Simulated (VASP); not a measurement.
Data:

```yaml
crystal:
  lattice:
    - [3.94255, 0.00000, 0.00000]
    - [0.00000, 3.94255, 0.00000]
    - [0.00000, 0.00000, 3.94255]
  atoms:
    - { symbol: Sr, position: [0.00000, 0.00000, 0.00000] }
    - { symbol: Ti, position: [0.50000, 0.50000, 0.50000] }
    - { symbol: O, position: [0.50000, 0.00000, 0.50000] }
    - { symbol: O, position: [0.00000, 0.50000, 0.50000] }
    - { symbol: O, position: [0.50000, 0.50000, 0.00000] }
```

These are PBE GGA, VASP's PBE PAW potentials (set 64) (plane waves; VASP) values and carry that method's errors. Run with 600 eV cut-off, 8×8×8 Γ-centred mesh, Gaussian smearing of 0.050 eV, potentials Sr_sv Ti_sv O.

Each row applies one change to this cell, which was relaxed at other settings and keeps the small stress of the first row; at a fixed cut-off the stress holds a Pulay part, so it need not integrate to ΔE exactly. Stress is in GPa, positive when the cell is compressed; gaps are those on the k-mesh, and 0.00 means metallic.

```json
[
 {"change": "none", "ΔE (meV/atom)": "0.0", "σxx": "-0.34", "σyy": "-0.34", "σzz": "-0.34", "largest shear component, with its sign (GPa)": "0.00", "largest force (eV/Å)": "0.000", "gap (eV)": "1.80"},
 {"change": "isotropic strain of +0.5 %", "ΔE (meV/atom)": "1.4", "σxx": "-2.77", "σyy": "-2.77", "σzz": "-2.77", "largest shear component, with its sign (GPa)": "0.00", "largest force (eV/Å)": "0.000", "gap (eV)": "1.77"},
 {"change": "isotropic strain of -0.5 %", "ΔE (meV/atom)": "1.5", "σxx": "2.26", "σyy": "2.26", "σzz": "2.26", "largest shear component, with its sign (GPa)": "0.00", "largest force (eV/Å)": "0.000", "gap (eV)": "1.83"},
 {"change": "isotropic strain of +1.0 %", "ΔE (meV/atom)": "5.6", "σxx": "-5.06", "σyy": "-5.06", "σzz": "-5.06", "largest shear component, with its sign (GPa)": "0.00", "largest force (eV/Å)": "0.000", "gap (eV)": "1.75"},
 {"change": "isotropic strain of -1.0 %", "ΔE (meV/atom)": "6.0", "σxx": "5.06", "σyy": "5.06", "σzz": "5.06", "largest shear component, with its sign (GPa)": "0.00", "largest force (eV/Å)": "0.000", "gap (eV)": "1.86"},
 {"change": "isotropic strain of +1.5 %", "ΔE (meV/atom)": "12.4", "σxx": "-7.17", "σyy": "-7.17", "σzz": "-7.17", "largest shear component, with its sign (GPa)": "0.00", "largest force (eV/Å)": "0.000", "gap (eV)": "1.72"},
 {"change": "isotropic strain of -1.5 %", "ΔE (meV/atom)": "13.7", "σxx": "8.07", "σyy": "8.07", "σzz": "8.07", "largest shear component, with its sign (GPa)": "0.00", "largest force (eV/Å)": "0.000", "gap (eV)": "1.89"},
 {"change": "isotropic strain of +2.0 %", "ΔE (meV/atom)": "21.8", "σxx": "-9.14", "σyy": "-9.14", "σzz": "-9.14", "largest shear component, with its sign (GPa)": "0.00", "largest force (eV/Å)": "0.000", "gap (eV)": "1.69"},
 {"change": "isotropic strain of -2.0 %", "ΔE (meV/atom)": "24.9", "σxx": "11.30", "σyy": "11.30", "σzz": "11.30", "largest shear component, with its sign (GPa)": "0.00", "largest force (eV/Å)": "0.000", "gap (eV)": "1.92"},
 {"change": "isotropic strain of +2.5 %", "ΔE (meV/atom)": "33.4", "σxx": "-10.95", "σyy": "-10.95", "σzz": "-10.95", "largest shear component, with its sign (GPa)": "0.00", "largest force (eV/Å)": "0.000", "gap (eV)": "1.66"},
 {"change": "isotropic strain of -2.5 %", "ΔE (meV/atom)": "39.5", "σxx": "14.74", "σyy": "14.74", "σzz": "14.74", "largest shear component, with its sign (GPa)": "0.00", "largest force (eV/Å)": "0.000", "gap (eV)": "1.94"},
 {"change": "isotropic strain of +3.0 %", "ΔE (meV/atom)": "47.3", "σxx": "-12.63", "σyy": "-12.63", "σzz": "-12.63", "largest shear component, with its sign (GPa)": "0.00", "largest force (eV/Å)": "0.000", "gap (eV)": "1.63"},
 {"change": "isotropic strain of -3.0 %", "ΔE (meV/atom)": "58.0", "σxx": "18.44", "σyy": "18.44", "σzz": "18.44", "largest shear component, with its sign (GPa)": "0.00", "largest force (eV/Å)": "0.000", "gap (eV)": "1.97"}
]
```

Failed runs are left out, and for metals the shear rows, which the mesh's noise covers.

The compound is SrTiO3 in the cubic perovskite structure, the ideal cubic form; the compound is cubic at room temperature and distorts to a tetragonal form at low temperature.
